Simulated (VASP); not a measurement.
Consider the following.

```
CELL_PARAMETERS angstrom
      0.00000     3.17496     3.17496
      3.17496     0.00000     3.17496
      3.17496     3.17496     0.00000
ATOMIC_POSITIONS crystal
  K  0.25000 0.25000 0.25000
  K  0.75000 0.75000 0.75000
  O  0.00000 0.00000 0.00000
```

All values below come from PBEsol GGA, VASP's PBE PAW potentials (set 64) (plane waves; VASP). Numerical set-up: 520 eV cut-off, 7×7×7 Γ-centred mesh, Gaussian smearing of 0.050 eV, potentials K_sv O.

Problem. Predict the energy per atom (σ→0).

Solution. 
```
Property                       Result
---------------------  --------------
energy per atom (σ→0)  -3.554 eV/atom
```

Total energies compare only between runs with the same potentials, cut-off and functional.

The compound is K2O in the antifluorite structure. It was relaxed first. The start is the result of an earlier pass.
